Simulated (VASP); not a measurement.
Output of a VASP run:

**OSZICAR**
```
       N       E                     dE             d eps       ncg     rms          rms(c)
DAV:   1     0.343971374759E+03    0.34397E+03   -0.19717E+04  1892   0.259E+03
DAV:   2     0.123579048881E+02   -0.33161E+03   -0.32203E+03  1832   0.430E+02
DAV:   3    -0.193907759595E+02   -0.31749E+02   -0.30256E+02  2358   0.173E+02
DAV:   4    -0.202913123269E+02   -0.90054E+00   -0.89639E+00  2610   0.323E+01
DAV:   5    -0.202989791453E+02   -0.76668E-02   -0.76626E-02  2650   0.282E+00    0.174E+01
DAV:   6    -0.184561229005E+02    0.18429E+01   -0.33032E+01  2092   0.131E+02    0.807E+00
DAV:   7    -0.170666639369E+02    0.13895E+01   -0.85090E+00  2260   0.959E+01    0.523E+00
DAV:   8    -0.170629403963E+02    0.37235E-02   -0.56763E-01  2506   0.874E+00    0.346E+00
DAV:   9    -0.170650538783E+02   -0.21135E-02   -0.36298E-01  2802   0.144E+01    0.210E+00
DAV:  10    -0.170301927034E+02    0.34861E-01   -0.16874E-01  2966   0.111E+01    0.166E-01
DAV:  11    -0.170312765764E+02   -0.10839E-02   -0.15156E-02  2548   0.134E+00    0.238E-01
DAV:  12    -0.170310962531E+02    0.18032E-03   -0.35558E-04  2780   0.259E-01    0.923E-02
DAV:  13    -0.170310520444E+02    0.44209E-04   -0.22851E-04  2724   0.168E-01    0.143E-02
DAV:  14    -0.170310525559E+02   -0.51150E-06   -0.15840E-05  2026   0.449E-02    0.103E-02
DAV:  15    -0.170310525988E+02   -0.42891E-07   -0.45197E-07  1968   0.911E-03
   1 F= -.17031053E+02 E0= -.17030223E+02  d E =-.248823E-02
```

File OUTCAR:
```
------------------------ aborting loop because EDIFF is reached ----------------------------------------
  FORCE on cell =-STRESS in cart. coord.  units (eV):
  Direction    XX          YY          ZZ          XY          YZ          ZX
  --------------------------------------------------------------------------------------
  Total        0.1392164      0.1392164      0.1392164      0.0000000      0.0000000     -0.0000000
  in kB        4.3546275      4.3546275      4.3546275      0.0000000      0.0000000     -0.0000000
  external PRESSURE =       4.3546275 kB  Pullay stress =       0.0000000 kB
  volume of cell :       51.22
      direct lattice vectors                 reciprocal lattice vectors
     3.713783901  0.000000000  0.000000000     0.269267148  0.000000000  0.000000000
     0.000000000  3.713783901  0.000000000     0.000000000  0.269267148  0.000000000
     0.000000000  0.000000000  3.713783901     0.000000000  0.000000000  0.269267148
  FREE ENERGIE OF THE ION-ELECTRON SYSTEM (eV)
  ---------------------------------------------------
  free  energy   TOTEN  =       -17.0310525988 eV

  energy  without entropy=      -17.0285643677  energy(sigma->0) =      -17.03022319
```
(Selected blocks of OUTCAR.)

File POSCAR:
```
Cu3Au
1
    3.7137839011     0.0000000000     0.0000000000
    0.0000000000     3.7137839011    -0.0000000000
    0.0000000000    -0.0000000000     3.7137839011
Cu Au
3 1
Direct
  0.0000000000   0.5000000000   0.5000000000
  0.5000000000   0.0000000000   0.5000000000
  0.5000000000   0.5000000000   0.0000000000
  0.0000000000   0.0000000000   0.0000000000
```

Task: Reconstruct the remaining input files.

Result: This is not unique; one that fits is the input of the run itself, PBEsol GGA, plane waves, VASP's PBE PAW potentials (set 64).

File KPOINTS:
```
Automatic
0
gamma
  8 8 8
0 0 0
```

INCAR:
```
ALGO = Normal
EDIFF = 1E-7
ENCUT = 480
GGA = PS
ISIF = 2
ISMEAR = 1
LASPH = T
LCHARG = F
LMAXMIX = 6
LREAL = F
LWAVE = F
NELM = 100
PREC = Accurate
SIGMA = 0.1
SYSTEM = Cu3Au
```

POTCAR, in this order: Cu Au (PBE.64 set). Program: vasp_std.

The compound is Cu3Au in the L1_2 structure. It was relaxed first.
